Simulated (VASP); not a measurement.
# GaC2 (C2/m) in VASP: single point with PBE

Aim: the single point of GaC2 with PBE.

Everything below comes from runs of VASP 6.6.1. Logs are shortened: lines on timing, memory, paths and dates and some standing lists are left out, and cuts for length are marked.

### Step 1. Starting point

Symmetry: C2/m, No. 12, monoclinic system. Conventional cell: a = 4.994 Å, b = 2.814 Å, c = 3.483 Å, α = 90.00°, β = 91.70°, γ = 90.00°. Ga (site symmetry 2/m) is surrounded by 6 C at 1.96 to 1.99 Å. C (site symmetry m) has 3 Ga at 1.96 to 1.99 Å and 2 C at 2.01 Å as nearest neighbours.

The cell was built by a generator and needn't be a form met in nature.

### Step 2. Single point, PBE

Input file INCAR:

```
  PREC = Accurate
  ENCUT = 520
  EDIFF = 1E-6
  ISMEAR = 0
  SIGMA = 0.1
  LREAL = F
  LASPH = T
  NELM = 100
  ALGO = Fast
  ISIF = 2
  LWAVE = F
  LCHARG = T
  GGA = PE
  LELF = T
  LVHAR = T
  NBANDS = 18
```

Input file KPOINTS:

```
Automatic mesh
0
Gamma
  8 8 6
```

Input file POSCAR:

```
GaC2
1.0
    2.4968428300     -1.4068949100      0.0000000000
    2.4968428300      1.4068949100      0.0000000000
   -0.1034987000      0.0000000000      3.4812205700
Ga C
1 2
Direct
    0.0000000000      0.0000000000      0.0000000000
    0.3176870000      0.3176870000      0.6840320200
    0.6823130000      0.6823130000      0.3159679800
```

Potentials or basis: VASP PAW PBE potentials, release 64 (Ga_d, C).

Launch:

```console
$ cat potpaw_PBE.64/Ga_d/POTCAR potpaw_PBE.64/C/POTCAR > POTCAR
$ mpirun -np 1 vasp_std > vasp.out
```

OUTCAR:

```text
PREC = Accurate
   ENCUT = 520
   EDIFF = 1E-6
   ISMEAR = 0
   LREAL = F
   LASPH = T
   NELM = 100
   ISIF = 2
   GGA = PE

 ion  position               nearest neighbor table
   1  0.000  0.000  0.000-   2 1.96   3 1.96   3 1.99   3 1.99   2 1.99   2 1.99
   2  0.318  0.318  0.684-   1 1.96   1 1.99   1 1.99   3 2.01   3 2.01
   3  0.682  0.682  0.316-   1 1.96   1 1.99   1 1.99   2 2.01   2 2.01

  LATTYP: Found a base centered monoclinic cell.
 ALAT       =     4.9936856600
 B/A-ratio  =     0.5634695517
 C/A-ratio  =     0.6974325189
 COS(beta)  =    -0.0297174473

  Lattice vectors:

 A1 = (   2.4968428300,  -1.4068949100,   0.0000000000)
 A2 = (   2.4968428300,   1.4068949100,   0.0000000000)
 A3 = (  -0.1034987000,   0.0000000000,   3.4812205700)

Analysis of symmetry for initial positions (statically):
=====================================================================
 Subroutine PRICEL returns:
 Original cell was already a primitive cell.

 Routine SETGRP: Setting up the symmetry group for a
 base centered monoclinic supercell.

 Subroutine GETGRP returns: Found  4 space group operations
 (whereof  4 operations were pure point group operations)
 out of a pool of  4 trial point group operations.

The static configuration has the point symmetry C_2h.

Analysis of symmetry for dynamics (positions and initial velocities):
=====================================================================
 Subroutine PRICEL returns:
 Original cell was already a primitive cell.

 Routine SETGRP: Setting up the symmetry group for a
 base centered monoclinic supercell.

 Subroutine GETGRP returns: Found  4 space group operations
 (whereof  4 operations were pure point group operations)
 out of a pool of  4 trial point group operations.

The dynamic configuration has the point symmetry C_2h.

 Subroutine INISYM returns: Found  4 space group operations
 (whereof  4 operations are pure point group operations),
 and found     1 'primitive' translations

----------------------------------------------------------------------------------------

                                     Primitive cell

  volume of cell :      24.4576

  direct lattice vectors                    reciprocal lattice vectors
     2.496842830 -1.406894910  0.000000000     0.200252893 -0.355392572  0.005953634
     2.496842830  1.406894910  0.000000000     0.200252893  0.355392572  0.005953634
    -0.103498700  0.000000000  3.481220570     0.000000000  0.000000000  0.287255570

  length of vectors
     2.865933950  2.865933950  3.482758768     0.407971257  0.407971257  0.287255570

  position of ions in fractional coordinates (direct lattice)
     0.000000000  0.000000000  0.000000000
     0.317687000  0.317687000  0.684032020
     0.682313000  0.682313000  0.315967980

  ion indices of the primitive-cell ions
   primitive index   ion index
                 1           1
                 2           2
                 3           3

----------------------------------------------------------------------------------------

 KPOINTS: Automatic mesh

Automatic generation of k-mesh.
 Grid dimensions read from file:
 generate k-points for:    8    8    6

 Generating k-lattice:

  Cartesian coordinates                     Fractional coordinates (reciprocal lattice)
     0.025031612 -0.044424071  0.000744204     0.125000000  0.000000000  0.000000000
     0.025031612  0.044424071  0.000744204     0.000000000  0.125000000  0.000000000
     0.000000000  0.000000000  0.047875928     0.000000000  0.000000000  0.166666667

  Length of vectors
     0.050996407  0.050996407  0.047875928

  Shift w.r.t. Gamma in fractional coordinates (k-lattice)
     0.000000000  0.000000000  0.000000000

 Subroutine IBZKPT returns following result:
 ===========================================

 Found    114 irreducible k-points:

 Following reciprocal coordinates:
            Coordinates               Weight
  0.000000  0.000000  0.000000      1.000000
  0.125000  0.000000 -0.000000      4.000000
  0.250000  0.000000 -0.000000      4.000000
  0.375000  0.000000 -0.000000      4.000000
  0.500000  0.000000 -0.000000      2.000000
  0.125000  0.125000 -0.000000      2.000000
[... 16 lines left out ...]
  0.125000  0.000000  0.166667      4.000000
  0.250000  0.000000  0.166667      4.000000
 [... further k-points ...]
   k-points           NKPTS =    114   k-points in BZ     NKDIM =    114   number of bands    NBANDS=     18
   number of dos      NEDOS =    301   number of ions     NIONS =      3
   total plane-waves  NPLWV =  16128
   dimension x,y,z NGX =    24 NGY =   24 NGZ =   28
   dimension x,y,z NGXF=    48 NGYF=   48 NGZF=   56
   ions per type =               1   2
   NGX,Y,Z   is equivalent  to a cutoff of  13.92, 13.92, 13.37 a.u.
   NGXF,Y,Z  is equivalent  to a cutoff of  27.84, 27.84, 26.73 a.u.
 SYSTEM =  unknown system
   PREC   = accura    normal or accurate (medium, high low for compatibility)
   ISTART =      0    job   : 0-new  1-cont  2-samecut
   ICHARG =      2    charge: 1-file 2-atom 10-const
   ISPIN  =      1    spin polarized calculation?
   LNONCOLLINEAR =      F non collinear calculations
   LSORBIT =      F    spin-orbit coupling
   LASPH  =      T    aspherical Exc in radial PAW
   ENCUT  =  520.0 eV  38.22 Ry    6.18 a.u.   5.33  5.33  6.48*2*pi/ulx,y,z
   NELM   =    100;   NELMIN=  2; NELMDL= -5     # of ELM steps
   EDIFF  = 0.1E-05   stopping-criterion for ELM
   LREAL  =      F    real-space projection
   EDIFFG = 0.1E-04   stopping-criterion for IOM
   NSW    =      0    number of steps for IOM
   IBRION =     -1    ionic relax: 0-MD 1-quasi-New 2-CG
   NFREE  =      0    steps in history (QN), initial steepest desc. (CG)
   ISIF   =      2    stress and relaxation
   ISYM   =      2    0-nonsym 1-usesym 2-fastsym
   POTIM  = 0.5000    time-step for ionic-motion
   TEBEG  =    0.0;   TEEND  =   0.0 temperature during run
   PSTRESS=    0.0 pullay stress
   NELECT =      21.0000    total number of electrons
   NUPDOWN=      -1.0000    fix difference up-down
   EMIN   =  10.00;   EMAX   =-10.00  energy-range for DOS
   EFERMI =   0.00;   METHOD = LEGACY
   ISMEAR =     0;   SIGMA  =   0.10  broadening in eV -4-tet -1-fermi 0-gaus
   EFERMI_NEDOS =   21; number of points for ismear=-14 and -15
   IALGO  =     68    algorithm
   IMIX   =      4    mixing-type and parameters
     AMIX     =   0.40;   BMIX     =  1.00
     AMIX_MAG =   1.60;   BMIX_MAG =  1.00
  volume/ion in A,a.u.               =       8.15        55.02
  Fermi-wavevector in a.u.,A,eV,Ry     =   1.556001  2.940415 32.941586  2.421138
  Thomas-Fermi vector in A             =   2.659860
   LORBIT       =      0    0 simple, 1 ext, 2 COOP (PROOUT), +10 PAW based schemes
   GGA     = PE    functional components
   LHFCALC =     F    Hartree Fock is set to
   AEXX    =    0.0000 exact exchange contribution
   IVDW    =     0    specifies the selected vdW correction
   LEPSILON=     F    determine dielectric tensor
   LRPA    =     F    only Hartree local field effects (RPA)
 non-spin polarized calculation
 RMM-DIIS sequential band-by-band and
 Gauss-broadening in eV      SIGMA  =   0.10
  energy-cutoff  :      520.00
  volume of cell :       24.46
 maximum number of plane-waves:       672
 NGX is ok and might be reduce to    24
   NGX = 11   NGY = 11   NGZ = 13

 number of electron      21.0000000 magnetization

 Free energy of the ion-electron system (eV)
  ---------------------------------------------------
  ext. energy  EPLUGINS =         0.00000000
  ---------------------------------------------------
  free energy    TOTEN  =       -13.95188785 eV

  energy without entropy =      -13.94831537  energy(sigma->0) =      -13.95010161

 E-fermi :   9.0177     XC(G=0): -13.2917

 val. band max:        8.9785796055   @ k =   0.5000   0.1250   0.1667
 cond. band min:       9.0461711617   @ k =  -0.2500   0.0000   0.3333
 fundamental gap:      0.0675915561
 Fermi energy:         9.0177345652

 k-point     1 :       0.0000    0.0000    0.0000
  band No.  band energies     occupation
      1      -8.5960      2.00000
      2      -5.9503      2.00000
      3      -5.9299      2.00000
      4      -5.9202      2.00000
      5      -5.5847      2.00000
      6      -5.5325      2.00000
[... 10 lines left out ...]
     17      22.9124      0.00000
     18      24.9769      0.00000

 k-point     2 :       0.1250    0.0000   -0.0000
  band No.  band energies     occupation
      1      -8.2563      2.00000
      2      -6.0059      2.00000
      3      -5.8943      2.00000
      4      -5.8812      2.00000
      5      -5.6101      2.00000
      6      -5.5622      2.00000
[... 10 lines left out ...]
     17      22.8746      0.00000
     18      25.1039      0.00000

 k-point     3 :       0.2500    0.0000   -0.0000
  band No.  band energies     occupation
      1      -7.3142      2.00000
      2      -6.1395      2.00000
      3      -5.7961      2.00000
      4      -5.7748      2.00000
      5      -5.6776      2.00000
      6      -5.5521      2.00000
[... 10 lines left out ...]
     17      22.8204      0.00000
     18      23.5312      0.00000

 k-point     4 :       0.3750    0.0000   -0.0000
  band No.  band energies     occupation
      1      -6.6816      2.00000
      2      -5.8534      2.00000
      3      -5.7646      2.00000
      4      -5.6901      2.00000
      5      -5.4688      2.00000
      6      -5.1817      2.00000
[... 10 lines left out ...]
     17      22.2724      0.00000
     18      24.3899      0.00000

 k-point     5 :       0.5000    0.0000   -0.0000
  band No.  band energies     occupation
      1      -6.6885      2.00000
      2      -5.8602      2.00000
      3      -5.7615      2.00000
      4      -5.6252      2.00000
      5      -5.4098      2.00000
      6      -3.7029      2.00000
[... 10 lines left out ...]
     17      21.9410      0.00000
     18      25.4954      0.00000

 k-point     6 :       0.1250    0.1250   -0.0000
  band No.  band energies     occupation
      1      -8.2646      2.00000
      2      -6.0301      2.00000
      3      -5.8836      2.00000
      4      -5.8731      2.00000
      5      -5.6369      2.00000
      6      -5.5361      2.00000
[... 10 lines left out ...]
     17      22.3292      0.00000
     18      24.6356      0.00000

 k-point     7 :       0.2500    0.1250   -0.0000
  band No.  band energies     occupation
      1      -7.6173      2.00000
      2      -6.1422      2.00000
      3      -5.8524      2.00000
      4      -5.7628      2.00000
      5      -5.6904      2.00000
      6      -5.5434      2.00000
[... 10 lines left out ...]
     17      23.4343      0.00000
     18      23.9319      0.00000

 k-point     8 :       0.3750    0.1250   -0.0000
  band No.  band energies     occupation
      1      -6.6738      2.00000
      2      -6.1142      2.00000
      3      -5.7540      2.00000
      4      -5.7399      2.00000
      5      -5.6533      2.00000
      6      -5.3904      2.00000
[... 10 lines left out ...]
     17      23.1776      0.00000
     18      24.1136      0.00000
[... 229 lines left out ...]
     17      23.8977      0.00000
     18      24.4709      0.00000

 k-point    20 :      -0.3750    0.3750    0.0000
  band No.  band energies     occupation
      1      -6.3392      2.00000
      2      -6.1406      2.00000
      3      -5.7657      2.00000
      4      -5.6271      2.00000
      5      -5.5963      2.00000
      6      -3.0471      2.00000
[... 10 lines left out ...]
     17      23.7856      0.00000
     18      25.2241      0.00000

 k-point    21 :       0.5000    0.5000   -0.0000
  band No.  band energies     occupation
      1      -6.5822      2.00000
      2      -5.8885      2.00000
      3      -5.7239      2.00000
      4      -5.6157      2.00000
      5      -5.4072      2.00000
      6      -4.4211      2.00000
[... 10 lines left out ...]
     17      22.1438      0.00000
     18      24.8793      0.00000

 k-point    22 :       0.0000    0.0000    0.1667
  band No.  band energies     occupation
      1      -8.3045      2.00000
      2      -5.9477      2.00000
      3      -5.9248      2.00000
      4      -5.9155      2.00000
      5      -5.5908      2.00000
      6      -5.5376      2.00000
[... 10 lines left out ...]
     17      21.9952      0.00000
     18      24.8200      0.00000

 k-point    23 :       0.1250    0.0000    0.1667
  band No.  band energies     occupation
      1      -7.9703      2.00000
      2      -5.9845      2.00000
      3      -5.8952      2.00000
      4      -5.8726      2.00000
      5      -5.6148      2.00000
      6      -5.5634      2.00000
[... 10 lines left out ...]
     17      23.4987      0.00000
     18      24.2834      0.00000

 k-point    24 :       0.2500    0.0000    0.1667
  band No.  band energies     occupation
      1      -7.1553      2.00000
      2      -5.9249      2.00000
      3      -5.8150      2.00000
      4      -5.7987      2.00000
      5      -5.6656      2.00000
      6      -5.5480      2.00000
[... 10 lines left out ...]
     17      23.9213      0.00000
     18      25.2605      0.00000

 [... further k-points ...]

------------------------ aborting loop because EDIFF is reached ----------------------------------------

  FORCE on cell =-STRESS in cart. coord.  units (eV):
  Direction    XX          YY          ZZ          XY          YZ          ZX
  --------------------------------------------------------------------------------------
  -------------------------------------------------------------------------------------
  Total        9.3620104      6.3217751      3.8481992      0.0000000      0.0000000     -1.2993113
  in kB      613.2891772    414.1286017    252.0889017      0.0000000      0.0000000    -85.1156458
  external PRESSURE =     426.5022269 kB  Pullay stress =       0.0000000 kB

 VOLUME and BASIS-vectors are now :
 -----------------------------------------------------------------------------
  energy-cutoff  :      520.00
  volume of cell :       24.46
      direct lattice vectors                 reciprocal lattice vectors
     2.496842830 -1.406894910  0.000000000     0.200252893 -0.355392572  0.005953634
     2.496842830  1.406894910  0.000000000     0.200252893  0.355392572  0.005953634
    -0.103498700  0.000000000  3.481220570     0.000000000  0.000000000  0.287255570

 POSITION                                       TOTAL-FORCE (eV/Angst)
 -----------------------------------------------------------------------------------
      0.00000      0.00000      0.00000         0.000000     -0.000000      0.000000
      1.51563      0.00000      2.38127        -1.147762      0.000000     -5.566877
      3.37455      0.00000      1.09995         1.147762      0.000000      5.566877
 -----------------------------------------------------------------------------------
    total drift:                               -0.000000      0.000000      0.000000

  FREE ENERGIE OF THE ION-ELECTRON SYSTEM (eV)
  ---------------------------------------------------
  free  energy   TOTEN  =       -13.9518878457 eV

  energy  without entropy=      -13.9483153711  energy(sigma->0) =      -13.95010161
```

Wall time 43 s (1 thread of AMD EPYC 7R13 (Zen 3), shared host); peak memory 0.14 GiB.

Results:

| Item | Value |
| --- | --- |
| Free energy | -13.9519 eV |
| Pressure | 42.7 GPa |
| Largest force | 5.684 eV/Å |
| Band gap on the k mesh | none (metal or under the smearing width) |

Forces in eV/Å, atoms in the order of the input:
```
Ga   0.000  0.000  0.000
C   -1.148  0.000 -5.567
C    1.148  0.000  5.567
```

Stress tensor (GPa, compression positive):
```
61.33  0.00 -8.51
 0.00 41.41  0.00
-8.51  0.00 25.21
```

Caveat: the pressure on the cell as given is tens of GPa; forces of over 1 eV/Å show positions far from the minimum, so gaps and moduli don't describe the material at rest.
